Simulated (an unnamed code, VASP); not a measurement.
# Cross-check of TiSe2 between VASP and the unnamed code, part 2 of 3

One calculation is typed for both programs; each brings its own data sets. How far apart do they land? The cell is taken from a series of runs on this material, whose earlier steps may have relaxed, scaled, displaced or heated it; both programs get it as it stands.

VASP 6.6.1 and the unnamed code.

So far: The structure; the unnamed code: zone-centre phonons, PBE, pair 1.

## (3) VASP: zone-centre phonons, PBE, pair 1

Level of this step: PBE, no spin polarisation; plane waves and PAW (Ti_sv, Se) (VASP).

The same cell, functional and mesh now go to VASP, with its own data sets.

Lines of VASP's logs that name or quote its potential files are left out.

Contents of INCAR:

```
SYSTEM = TiSe2
PREC = Accurate
ENCUT = 500
EDIFF = 1E-08
NELM = 120
ISMEAR = 0
SIGMA = 0.01
LREAL = .FALSE.
ALGO = Normal
GGA = PE
NBANDS = 18
LASPH = .TRUE.
LORBIT = 11
LWAVE = .FALSE.
LCHARG = .FALSE.
ISIF = 2
IBRION = 8
GGA_COMPAT = .FALSE.
EFERMI = MIDGAP
NELMDL = -8
KPAR = 2
```

Contents of POSCAR:

```
TiSe2
1.0
    3.3887605963      0.0000000000      0.0000000000
   -1.6943802982      2.9347527637      0.0000000000
    0.0000000000      0.0000000000     30.4600000000
Ti Se
1 2
Direct
    0.3333333333      0.6666666667      0.3282994091
    0.6666666666      0.3333333334      0.3823110664
    0.6666666666      0.3333333334      0.2742877518
```

Contents of KPOINTS:

```
Automatic mesh
0
Gamma
9 9 1
0 0 0
```

The projector-augmented-wave data sets are Ti_sv and Se (PBE family, release 64).

The run is started by

```console
> mpirun -np 2 vasp_std
```

Numbers of over 12 decimals in the logs are rounded to 6 here.

The log of the run:

```text
[banner, memory and clock lines left out]
running    2 mpi-ranks, on    1 nodes
 distrk:  each k-point on    1 cores,    2 groups
 distr:  one band on    1 cores,    1 groups

 POSCAR found type information on POSCAR TiSe
 POSCAR found :  2 types and       3 ions
 LDA part: xc-table for (Slater+PW92), standard interpolation
 POSCAR, INCAR and KPOINTS ok, starting setup
 FFT: planning ... GRIDC
 FFT: planning ... GRID_SOFT
 FFT: planning ... GRID
 WAVECAR not read
 entering main loop
       N       E                     dE             d eps       ncg     rms          rms(c)
DAV:   1     0.164763483892E+03    0.16476E+03   -0.10261E+04   528   0.970E+02
DAV:   2     0.359287129835E+01   -0.16117E+03   -0.15673E+03   574   0.238E+02
DAV:   3    -0.192495107588E+02   -0.22842E+02   -0.22739E+02   748   0.819E+01
DAV:   4    -0.204419792216E+02   -0.11925E+01   -0.11888E+01   586   0.171E+01
DAV:   5    -0.205494664432E+02   -0.10749E+00   -0.10742E+00   664   0.409E+00
DAV:   6    -0.205520160193E+02   -0.25496E-02   -0.25494E-02   590   0.612E-01
DAV:   7    -0.205520609103E+02   -0.44891E-04   -0.44890E-04   696   0.902E-02
DAV:   8    -0.205520614154E+02   -0.50517E-06   -0.50497E-06   590   0.915E-03    0.123E+01
DAV:   9    -0.197624806810E+02    0.78958E+00   -0.33465E+01   530   0.429E+01    0.134E+01
DAV:  10    -0.184546388583E+02    0.13078E+01   -0.38672E+01   568   0.392E+01    0.617E+00
DAV:  11    -0.177727805544E+02    0.68186E+00   -0.31228E+00   504   0.145E+01    0.108E+00
DAV:  12    -0.177883225063E+02   -0.15542E-01   -0.14509E-01   570   0.259E+00    0.105E+00
DAV:  13    -0.177782775686E+02    0.10045E-01   -0.41561E-02   544   0.165E+00    0.258E-01
DAV:  14    -0.177776122752E+02    0.66529E-03   -0.18846E-03   554   0.325E-01    0.136E-01
[...]
DAV:  23    -0.177776939670E+02   -0.76786E-05   -0.27069E-07   494   0.140E-03    0.462E-04
DAV:  24    -0.177776985781E+02   -0.46111E-05   -0.11585E-07   448   0.116E-03    0.211E-04
DAV:  25    -0.177777014741E+02   -0.28959E-05   -0.97667E-08   442   0.797E-04    0.317E-04
DAV:  26    -0.177777026215E+02   -0.11474E-05   -0.30959E-08   472   0.105E-03    0.148E-04
DAV:  27    -0.177777029133E+02   -0.29183E-06   -0.15935E-09   412   0.337E-04    0.621E-05
DAV:  28    -0.177777030613E+02   -0.14797E-06    0.17507E-10   320   0.142E-04    0.156E-05
DAV:  29    -0.177777030918E+02   -0.30514E-07    0.94786E-10   286   0.621E-05    0.133E-05
DAV:  30    -0.177777031015E+02   -0.96561E-08    0.10228E-09   266   0.375E-05
   1 F= -.17777703E+02 E0= -.17777703E+02  d E =-.880456-120
 Linear response reoptimize wavefunctions to high precision
DAV:   1    -0.177777031023E+02   -0.81582E-09    0.10874E-09   276   0.192E-05
DAV:   2    -0.177777031023E+02   -0.25466E-10    0.10910E-09   262   0.739E-06
DAV:   3    -0.177777031023E+02    0.10914E-10    0.10981E-09   258   0.338E-06
 Linear response DOF=           4
 Linear response progress:
  Degree of freedom:   1/  4
       N       E                     dE             d eps       ncg     rms          rms(c)
RMM:   1    -0.719049996403E+00   -0.71905E+00    0.10149E+01  1503   0.130E+02
RMM:   2    -0.691461560650E+00    0.27588E-01   -0.28568E-01  2438   0.430E+00    0.222E-01
RMM:   3    -0.689063394414E+00    0.23982E-02   -0.22763E-02  2793   0.929E-01    0.115E-01
RMM:   4    -0.689265057984E+00   -0.20166E-03   -0.15518E-02  3082   0.474E-01    0.346E-02
RMM:   5    -0.690837513439E+00   -0.15725E-02   -0.94690E-04  3116   0.161E-01    0.121E-02
RMM:   6    -0.691232926532E+00   -0.39541E-03   -0.36203E-04  3259   0.728E-02    0.254E-03
RMM:   7    -0.691244890201E+00   -0.11964E-04   -0.43636E-05  3316   0.296E-02    0.259E-03
RMM:   8    -0.691253930076E+00   -0.90399E-05   -0.16825E-05  3285   0.149E-02    0.108E-03
RMM:   9    -0.691291417579E+00   -0.37488E-04   -0.57304E-06  3485   0.735E-03    0.269E-04
RMM:  10    -0.691283689747E+00    0.77278E-05   -0.67629E-06  3477   0.353E-03    0.240E-04
RMM:  11    -0.691290073202E+00   -0.63835E-05   -0.42609E-06  3371   0.196E-03    0.108E-04
RMM:  12    -0.691296660826E+00   -0.65876E-05   -0.50805E-06  3322   0.112E-03    0.564E-05
RMM:  13    -0.691295136062E+00    0.15248E-05   -0.22469E-06  3491   0.612E-04    0.177E-05
RMM:  14    -0.691295628420E+00   -0.49236E-06   -0.16018E-06  3508   0.361E-04    0.150E-05
[...]
RMM:  19    -0.691296390107E+00    0.35122E-07   -0.34593E-07  3057   0.412E-05    0.130E-06
RMM:  20    -0.691296310752E+00    0.79355E-07   -0.23467E-07  3036   0.309E-05    0.244E-06
RMM:  21    -0.691296322090E+00   -0.11338E-07   -0.18743E-07  2830   0.223E-05    0.191E-06
RMM:  22    -0.691296360894E+00   -0.38803E-07   -0.13723E-07  2796   0.172E-05    0.926E-07
RMM:  23    -0.691296362450E+00   -0.15566E-08   -0.10730E-07  2097   0.129E-05    0.848E-07
RMM:  24    -0.691296381511E+00   -0.19061E-07   -0.84316E-08  2363   0.105E-05    0.404E-07
RMM:  25    -0.691296392764E+00   -0.11253E-07   -0.65505E-08  2186   0.862E-06    0.295E-07
RMM:  26    -0.691296393814E+00   -0.10492E-08   -0.53548E-08  1251   0.666E-06    0.295E-07
 first order change of Fermi-energy  -0.13152E+01
 force on displaced ion       1 direction 1 :  -6.046   0.002   0.000
 Linear response progress:
  Degree of freedom:   2/  4
       N       E                     dE             d eps       ncg     rms          rms(c)
RMM:   1    -0.818758660564E+00   -0.81876E+00    0.17490E+01   463   0.138E+02
RMM:   2    -0.781066783693E+00    0.37692E-01   -0.32061E-01   666   0.408E+00    0.259E-01
RMM:   3    -0.778644825335E+00    0.24220E-02   -0.26351E-02   736   0.878E-01    0.145E-01
RMM:   4    -0.778703263720E+00   -0.58438E-04   -0.18174E-02   784   0.436E-01    0.598E-02
RMM:   5    -0.779398771573E+00   -0.69551E-03   -0.13091E-03   876   0.139E-01    0.375E-02
RMM:   6    -0.780522716372E+00   -0.11239E-02   -0.33371E-04   792   0.804E-02    0.818E-03
RMM:   7    -0.780529181447E+00   -0.64651E-05   -0.11479E-04   896   0.350E-02    0.220E-03
RMM:   8    -0.780508494844E+00    0.20687E-04   -0.47559E-05   931   0.176E-02    0.194E-03
RMM:   9    -0.780521818780E+00   -0.13324E-04   -0.27165E-05   921   0.111E-02    0.124E-03
RMM:  10    -0.780556605133E+00   -0.34786E-04   -0.23167E-05   850   0.710E-03    0.348E-04
RMM:  11    -0.780573916383E+00   -0.17311E-04   -0.12111E-05   835   0.533E-03    0.356E-04
RMM:  12    -0.780566974346E+00    0.69420E-05   -0.74607E-06   897   0.391E-03    0.158E-04
RMM:  13    -0.780561634524E+00    0.53398E-05   -0.45625E-06   875   0.303E-03    0.139E-04
RMM:  14    -0.780563259130E+00   -0.16246E-05   -0.50258E-06   925   0.233E-03    0.103E-04
[...]
RMM:  23    -0.780564385483E+00   -0.10431E-07    0.44304E-07   832   0.571E-04    0.543E-05
RMM:  24    -0.780564404096E+00   -0.18613E-07    0.61197E-07  1001   0.536E-04    0.271E-05
RMM:  25    -0.780564371436E+00    0.32660E-07   -0.11274E-07   896   0.464E-04    0.316E-05
RMM:  26    -0.780564383988E+00   -0.12552E-07   -0.28415E-08   816   0.419E-04    0.399E-05
RMM:  27    -0.780564362510E+00    0.21478E-07    0.43818E-07   985   0.391E-04    0.346E-05
RMM:  28    -0.780564302517E+00    0.59993E-07    0.84189E-07  1087   0.369E-04    0.189E-05
RMM:  29    -0.780564306515E+00   -0.39985E-08    0.33899E-07   819   0.323E-04    0.276E-05
RMM:  30    -0.780564299839E+00    0.66761E-08    0.98577E-08   748   0.297E-04    0.335E-05
 first order change of Fermi-energy  -0.18931E-03
 force on displaced ion       1 direction 3 :  -0.000   0.000 -13.814
 Linear response progress:
  Degree of freedom:   3/  4
       N       E                     dE             d eps       ncg     rms          rms(c)
RMM:   1    -0.777109764577E-01   -0.77711E-01   -0.56459E-03  3626   0.143E+00
RMM:   2    -0.734912316909E-01    0.42197E-02   -0.45287E-03  2810   0.368E-01    0.755E-02
RMM:   3    -0.738829903249E-01   -0.39176E-03   -0.11500E-03  3364   0.139E-01    0.451E-02
RMM:   4    -0.744440023538E-01   -0.56101E-03   -0.34827E-04  3300   0.850E-02    0.793E-03
RMM:   5    -0.744168166458E-01    0.27186E-04   -0.10300E-04  3711   0.377E-02    0.516E-03
RMM:   6    -0.744129231058E-01    0.38935E-05   -0.20575E-05  3647   0.164E-02    0.248E-03
RMM:   7    -0.744213045012E-01   -0.83814E-05   -0.44039E-06  3542   0.859E-03    0.221E-03
RMM:   8    -0.744254918273E-01   -0.41873E-05   -0.18673E-06  3575   0.483E-03    0.968E-04
RMM:   9    -0.744291914852E-01   -0.36997E-05    0.43474E-07  3877   0.260E-03    0.229E-04
RMM:  10    -0.744291899994E-01    0.14858E-08    0.94715E-07  3907   0.125E-03    0.177E-04
RMM:  11    -0.744295951212E-01   -0.40512E-06    0.26431E-07  3899   0.671E-04    0.445E-05
RMM:  12    -0.744294449698E-01    0.15015E-06    0.26023E-07  3964   0.364E-04    0.181E-05
RMM:  13    -0.744293776139E-01    0.67356E-07   -0.55845E-08  3941   0.197E-04    0.127E-05
RMM:  14    -0.744293915596E-01   -0.13946E-07    0.40194E-08  3951   0.108E-04    0.932E-06
RMM:  15    -0.744293937497E-01   -0.21901E-08   -0.20889E-08  3949   0.629E-05    0.465E-06
 first order change of Fermi-energy   0.65752E+00
 force on displaced ion       2 direction 1 :  -2.346   0.003   0.004
 Linear response progress:
  Degree of freedom:   4/  4
       N       E                     dE             d eps       ncg     rms          rms(c)
RMM:   1    -0.132198625405E+00   -0.13220E+00    0.10285E-02  1017   0.162E+00
RMM:   2    -0.126560839236E+00    0.56378E-02   -0.48273E-03   860   0.370E-01    0.134E-01
RMM:   3    -0.126757005910E+00   -0.19617E-03   -0.10171E-03   823   0.224E-01    0.129E-01
RMM:   4    -0.126668502100E+00    0.88504E-04   -0.49529E-04   847   0.167E-01    0.595E-02
RMM:   5    -0.126796137705E+00   -0.12764E-03   -0.20673E-04   961   0.752E-02    0.176E-02
RMM:   6    -0.126823459688E+00   -0.27322E-04   -0.61123E-05  1029   0.417E-02    0.128E-02
RMM:   7    -0.126808743069E+00    0.14717E-04   -0.13664E-05   953   0.225E-02    0.398E-03
RMM:   8    -0.126812076081E+00   -0.33330E-05   -0.34600E-06  1046   0.105E-02    0.152E-03
RMM:   9    -0.126813565986E+00   -0.14899E-05   -0.21170E-06  1035   0.484E-03    0.106E-03
RMM:  10    -0.126814735854E+00   -0.11699E-05   -0.95644E-07  1030   0.285E-03    0.306E-04
RMM:  11    -0.126814596270E+00    0.13958E-06    0.14134E-06  1052   0.142E-03    0.332E-04
RMM:  12    -0.126814838942E+00   -0.24267E-06   -0.46575E-07   960   0.945E-04    0.116E-04
RMM:  13    -0.126815326490E+00   -0.48755E-06    0.12542E-07   970   0.558E-04    0.129E-04
RMM:  14    -0.126815574480E+00   -0.24799E-06   -0.52931E-07  1038   0.333E-04    0.481E-05
RMM:  15    -0.126815741374E+00   -0.16689E-06   -0.62184E-08  1052   0.176E-04    0.568E-05
RMM:  16    -0.126815873844E+00   -0.13247E-06    0.46398E-08   982   0.153E-04    0.148E-05
RMM:  17    -0.126815871164E+00    0.26796E-08    0.17896E-07  1058   0.778E-05    0.289E-05
RMM:  18    -0.126815910900E+00   -0.39735E-07   -0.24733E-08   981   0.565E-05    0.133E-05
RMM:  19    -0.126815929654E+00   -0.18754E-07   -0.33374E-10  1022   0.339E-05    0.394E-06
RMM:  20    -0.126815938258E+00   -0.86046E-08    0.13308E-08  1011   0.213E-05    0.255E-06
 first order change of Fermi-energy   0.90994E+00
 force on displaced ion       2 direction 3 :  -0.000   0.000 -10.220
 Linear response finished
```

Parts of OUTCAR (step 3):

```text
ion  position               nearest neighbor table
   1  0.333  0.667  0.328-   3 2.56   2 2.56   3 2.56   2 2.56   3 2.56   2 2.56
   2  0.667  0.333  0.382-   1 2.56   1 2.56   1 2.56
   3  0.667  0.333  0.274-   1 2.56   1 2.56   1 2.56

  LATTYP: Found a hexagonal cell.
 ALAT       =     3.3887605963
 C/A-ratio  =     8.9885369988

 Subroutine GETGRP returns: Found 12 space group operations
 (whereof  6 operations were pure point group operations)

The static configuration has the point symmetry C_3v.
 The point group associated with its full space group is D_3h.

 Found     12 irreducible k-points:

   k-points           NKPTS =     12   k-points in BZ     NKDIM =     12   number of bands    NBANDS=     18

   dimension x,y,z NGX =    28 NGY =   28 NGZ =  224
   dimension x,y,z NGXF=    56 NGYF=   56 NGZF=  448

   ENCUT  =  500.0 eV  36.75 Ry    6.06 a.u.   6.18  6.18 55.54*2*pi/ulx,y,z

   NELECT =      24.0000    total number of electrons

 k-points in reciprocal lattice and weights: Automatic mesh
   0.00000000  0.00000000  0.00000000       0.012
   0.11111111 -0.00000000  0.00000000       0.074
   0.22222222  0.00000000  0.00000000       0.074
   0.33333333  0.00000000  0.00000000       0.074
   0.44444444  0.00000000  0.00000000       0.074
   0.11111111  0.11111111  0.00000000       0.074
   0.22222222  0.11111111  0.00000000       0.148
   0.33333333  0.11111111  0.00000000       0.148
   0.44444444  0.11111111  0.00000000       0.074
   0.22222222  0.22222222  0.00000000       0.074
   0.33333333  0.22222222  0.00000000       0.148
   0.33333333  0.33333333  0.00000000       0.025

 average (electrostatic) potential at core
       1 -84.6021       2 -61.0925       3 -61.0925

  Total        2.1529995      2.1529995      0.0698412     -0.0000000     -0.0000000      0.0000000
  in kB       11.3870757     11.3870757      0.3693856     -0.0000000     -0.0000000      0.0000000
  external PRESSURE =       7.7145123 kB  Pullay stress =       0.0000000 kB

  energy-cutoff  :      500.00
  volume of cell :      302.93
      direct lattice vectors                 reciprocal lattice vectors
     3.388760596  0.000000000  0.000000000     0.295093139  0.170372103  0.000000000
    -1.694380298  2.934752764  0.000000000     0.000000000  0.340744206  0.000000000
     0.000000000  0.000000000 30.460000000     0.000000000  0.000000000  0.032829941

 POSITION                                       TOTAL-FORCE (eV/Angst)
 -----------------------------------------------------------------------------------
     -0.00000      1.95650     10.00000         0.000000     -0.000000      0.000000
      1.69438      0.97825     11.64520         0.000000      0.000000      0.024716
      1.69438      0.97825      8.35480        -0.000000      0.000000     -0.024716
 -----------------------------------------------------------------------------------
    total drift:                                0.000001     -0.000000     -0.000018

 Eigenvectors and eigenvalues of the dynamical matrix
 ----------------------------------------------------

   1 f  =    9.584002 THz    60.218061 2PiTHz  319.687896 cm-1    39.636230 meV
             X         Y         Z           dx          dy          dz
     -0.000000  1.956502 10.000000    -0.000000   -0.000000   -0.876180
      1.694380  0.978251 11.645195     0.000000    0.000000    0.340814
      1.694380  0.978251  8.354805     0.000000    0.000000    0.340814

   2 f  =    6.475343 THz    40.685782 2PiTHz  215.994204 cm-1    26.779856 meV
             X         Y         Z           dx          dy          dz
     -0.000000  1.956502 10.000000    -0.000000   -0.000000    0.000000
      1.694380  0.978251 11.645195     0.000000    0.000000    0.707107
      1.694380  0.978251  8.354805     0.000000    0.000000   -0.707107

   3 f  =    6.339547 THz    39.832551 2PiTHz  211.464538 cm-1    26.218249 meV
             X         Y         Z           dx          dy          dz
     -0.000000  1.956502 10.000000    -0.788643    0.382007    0.000000
      1.694380  0.978251 11.645195     0.306596   -0.148511   -0.000000
      1.694380  0.978251  8.354805     0.306596   -0.148511    0.000000

   4 f  =    6.339547 THz    39.832551 2PiTHz  211.464538 cm-1    26.218249 meV
             X         Y         Z           dx          dy          dz
     -0.000000  1.956502 10.000000     0.382007    0.788643    0.000000
      1.694380  0.978251 11.645195    -0.148511   -0.306596    0.000000
      1.694380  0.978251  8.354805    -0.148511   -0.306596   -0.000000

   5 f  =    2.279084 THz    14.319906 2PiTHz   76.022051 cm-1     9.425529 meV
             X         Y         Z           dx          dy          dz
     -0.000000  1.956502 10.000000     0.000000    0.000000    0.000000
      1.694380  0.978251 11.645195    -0.636381    0.308252    0.000000
      1.694380  0.978251  8.354805     0.636381   -0.308252    0.000000

   6 f  =    2.279084 THz    14.319906 2PiTHz   76.022051 cm-1     9.425529 meV
             X         Y         Z           dx          dy          dz
     -0.000000  1.956502 10.000000    -0.000000   -0.000000    0.000000
      1.694380  0.978251 11.645195     0.308252    0.636381    0.000000
      1.694380  0.978251  8.354805    -0.308252   -0.636381    0.000000

   7 f/i=    0.003913 THz     0.024588 2PiTHz    0.130536 cm-1     0.016184 meV
             X         Y         Z           dx          dy          dz
     -0.000000  1.956502 10.000000     0.000000   -0.000000    0.481984
      1.694380  0.978251 11.645195     0.000000   -0.000000    0.619553
      1.694380  0.978251  8.354805     0.000000   -0.000000    0.619553

   8 f/i=    0.004052 THz     0.025457 2PiTHz    0.135146 cm-1     0.016756 meV
             X         Y         Z           dx          dy          dz
     -0.000000  1.956502 10.000000    -0.404677   -0.261438   -0.000000
      1.694380  0.978251 11.645195    -0.520466   -0.336242   -0.000000
      1.694380  0.978251  8.354805    -0.520466   -0.336242   -0.000000

   9 f/i=    0.004052 THz     0.025457 2PiTHz    0.135146 cm-1     0.016756 meV
             X         Y         Z           dx          dy          dz
     -0.000000  1.956502 10.000000    -0.261438    0.404677    0.000000
      1.694380  0.978251 11.645195    -0.336242    0.520466    0.000000
      1.694380  0.978251  8.354805    -0.336242    0.520466    0.000000

 ELASTIC MODULI CONTR FROM IONIC RELAXATION (kBar)
 Direction    XX          YY          ZZ          XY          YZ          ZX
 --------------------------------------------------------------------------------
 XX         -42.6223    -14.9918   -105.6711      0.0000     -0.0000      0.0000
 YY         -14.9918    -42.6223   -105.6711      0.0000      0.0000      0.0000
 ZZ        -105.6711   -105.6711   -387.6268      0.0000      0.0000      0.0000
 XY           0.0000      0.0000      0.0000    -13.8153      0.0000     -0.0000
 YZ          -0.0000      0.0000      0.0000      0.0000    -46.6924      0.0000
 ZX           0.0000      0.0000      0.0000     -0.0000      0.0000    -33.9584
 --------------------------------------------------------------------------------
```

This run has no spin polarisation, so a moment on Ti, if there is one, isn't seen.

## (4) Differences

Known differences besides the potentials themselves: fixed occupations in the unnamed code, narrow Gaussian smearing in VASP; the unnamed code cuts the interaction across the vacuum, VASP repeats the sheet without a dipole correction; the data sets hold 44 valence electrons in the unnamed code (on its PAW soft_1 files) and 24 in VASP; the cutoff is 420 eV in the unnamed code and 500 eV in VASP. Total energies have different zeros and are not compared.

Both answers:

| quantity | unnamed code | VASP | difference |
| --- | --- | --- | --- |
| optical mode 1 to 2 (cm⁻¹) | 75.6 | 76.0 | -0.61 % |
| optical mode 3 to 4 (cm⁻¹) | 210.2 | 211.5 | -0.60 % |
| optical mode 5 (cm⁻¹) | 215.6 | 216.0 | -0.20 % |
| optical mode 6 (cm⁻¹) | 318.8 | 319.7 | -0.29 % |

Modes are paired by rising frequency, not by their patterns, so a pair may set unlike modes beside each other; they are those without the splitting of longitudinal modes. Where the cell holds vacuum, a pressure given here is an average over it and none of the material.

(Part 2 of 3 ends here.)

[Lines on the potential files, build, host, timing and source positions are cut from VASP's logs without a mark.]

[Logs are printed without paths, hosts, clocks, repeated set-up lines and the standing remarks that a program may print on its own settings, such as how far it seeks lower states.]

[Hosts, paths, dates, database ids (printed as entryN), source tags and the programs' standing remarks are cut or masked in the printed files.]

[VASP runs that did not converge can be left out without a line of their own.]
